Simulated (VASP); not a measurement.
Cost and result of VASP (PAW) for the band gap of CsSnI₃ (cubic perovskite). Gaps are without spin-orbit coupling. Each level names its cell: its own relaxed one, PBE's, or the starting one. The r2SCAN cell is not fully relaxed: at 6.18 Å it is still compressed, with a pressure of 0.54 GPa left, which narrows its gap, so its gap can't be ranked against SCAN's (cell of 6.23 Å, almost free of stress). A gap is the smallest over the k-mesh and a band path; hybrids may have named points in place of the path, and GW has the mesh alone. The cost counts the self-consistent run with its band path or extra points (for GW, with the PBE run and the diagonalisation ahead of it), each on the mesh and cut-off of its row, so the ratios hold those differences too. With PBE it took about 3 core-minutes. The timings are rough (shared machines, no repeats); factors under 2 mean little.

Unless said otherwise, spin-orbit coupling is left out, though it shifts the bands of the heavy elements here.

| level | k-mesh | cut-off (eV) | band gap (eV) | cost over PBE |
|---|---|---|---|---|
| PBE (own cell) | 4×4×4 | 520 | 0.38 | reference |
| LDA (own cell) | 4×4×4 | 520 | 0.00 | within a factor of 2 |
| PBEsol (own cell) | 4×4×4 | 520 | 0.14 | within a factor of 2 |
| r2SCAN (own cell) | 4×4×4 | 520 | [?] | [?] |
| SCAN (own cell) | 4×4×4 | 520 | [?] | [?] |

**Question.** Complete the blanks.

**Answer.** 
- r2SCAN (own cell), band gap (eV): 0.36
- r2SCAN (own cell), cost over PBE: about 2 times
- SCAN (own cell), band gap (eV): 0.45
- SCAN (own cell), cost over PBE: about 3 times

Left out are levels that failed, ran on another kind of processor or have no fit band path; at most nine are shown.

The compound is CsSnI3 in the cubic perovskite structure, the ideal cubic form; the compound distorts at low or room temperature.
